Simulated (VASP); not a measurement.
Consider the following.

```
MgSe
1.0
    0.00000     2.96893     2.96893
    2.96893     0.00000     2.96893
    2.96893     2.96893     0.00000
Mg Se
1 1
Direct
  0.00000   0.00000   0.00000
  0.25000   0.25000   0.25000
```

All values below come from PBE GGA, VASP's PBE PAW potentials (set 64) (plane waves; VASP). Run with PREC = Normal, 500 eV cut-off, 5×5×5 Γ-centred mesh, Gaussian smearing of 0.010 eV, potentials Mg_sv_GW Se_GW.

Task: Give the stress tensor in GPa (positive for a compressed cell).

Result: 
```
1.03  0.00  0.00
0.00  1.03  0.00
0.00  0.00  1.03
```
The pressure is its mean diagonal, 1.03 GPa.

The structure comes from a computed database's MgSe entry (F-43m); how it stands against other phases isn't given here. The cell was not relaxed at this level.
